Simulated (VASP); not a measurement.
OSZICAR of a VASP run on AlB2 (AlB2 type):

OSZICAR:
```
       N       E                     dE             d eps       ncg     rms          rms(c)
DAV:   1     0.668044099738E+01    0.66804E+01   -0.38213E+03  1584   0.867E+02
DAV:   2    -0.184565101013E+02   -0.25137E+02   -0.24256E+02  2208   0.121E+02
DAV:   3    -0.187660991080E+02   -0.30959E+00   -0.30925E+00  1968   0.166E+01
DAV:   4    -0.187670100935E+02   -0.91099E-03   -0.91099E-03  2416   0.744E-01
DAV:   5    -0.187670109968E+02   -0.90333E-06   -0.90283E-06  2064   0.162E-02    0.531E+00
DAV:   6    -0.174598583849E+02    0.13072E+01   -0.29136E+00  1768   0.987E+00    0.250E+00
DAV:   7    -0.172720594983E+02    0.18780E+00   -0.10287E+00  1992   0.586E+00    0.864E-01
DAV:   8    -0.172710867456E+02    0.97275E-03   -0.44318E-02  1776   0.175E+00    0.291E-01
DAV:   9    -0.172689293263E+02    0.21574E-02   -0.11404E-02  1808   0.622E-01    0.646E-02
DAV:  10    -0.172689444006E+02   -0.15074E-04   -0.15472E-04  2144   0.128E-01    0.384E-02
DAV:  11    -0.172689417920E+02    0.26086E-05   -0.19809E-05  1944   0.303E-02    0.287E-03
DAV:  12    -0.172689416038E+02    0.18819E-06   -0.52561E-07  2160   0.645E-03    0.829E-04
DAV:  13    -0.172689415835E+02    0.20317E-07   -0.13082E-07  1392   0.227E-03
   1 F= -.17268942E+02 E0= -.17268657E+02  d E =-.172689E+02
       N       E                     dE             d eps       ncg     rms          rms(c)
DAV:   1    -0.172702937883E+02   -0.13522E-02   -0.19181E-02  2216   0.121E+00    0.994E-02
DAV:   2    -0.172698881526E+02    0.40564E-03   -0.10569E-03  2000   0.222E-01    0.511E-02
DAV:   3    -0.172698227405E+02    0.65412E-04   -0.33111E-04  1992   0.111E-01    0.173E-02
DAV:   4    -0.172698209510E+02    0.17895E-05   -0.11960E-05  1840   0.286E-02    0.484E-03
DAV:   5    -0.172698209464E+02    0.45261E-08   -0.10336E-06  1904   0.667E-03    0.155E-03
DAV:   6    -0.172698208979E+02    0.48535E-07   -0.10578E-07  1352   0.234E-03
   2 F= -.17269821E+02 E0= -.17269617E+02  d E =-.879314E-03
       N       E                     dE             d eps       ncg     rms          rms(c)
DAV:   1    -0.172698450754E+02   -0.24129E-04   -0.39912E-04  2216   0.175E-01    0.138E-02
DAV:   2    -0.172698367326E+02    0.83428E-05   -0.22085E-05  1976   0.320E-02    0.697E-03
DAV:   3    -0.172698355454E+02    0.11873E-05   -0.67385E-06  1976   0.158E-02    0.237E-03
DAV:   4    -0.172698356151E+02   -0.69721E-07   -0.22784E-07  1616   0.401E-03
   3 F= -.17269836E+02 E0= -.17269658E+02  d E =-.894032E-03
```

### Question
Which electronic solver shows in the log?

### Answer
It is blocked Davidson (ALGO = Normal, or the opening steps of other solvers). The INCAR had ALGO = Normal.

### Question
Can the final energy be trusted as converged?

### Answer
Self-consistency was reached. It stopped with EDIFF = 1E-7, NELM = 100, NSW = 30 and EDIFFG = -0.01 after 3 ionic steps (PBE GGA, plane waves, VASP's PBE PAW potentials (set 64)).

The compound is AlB2 in the AlB2 type structure. This cell is one point of a volume scan, at 1.03 of the reference volume. Symmetry was kept, so distortions that lower it aren't found. The electron count is odd and the run is not spin-polarised, which forces a metal.
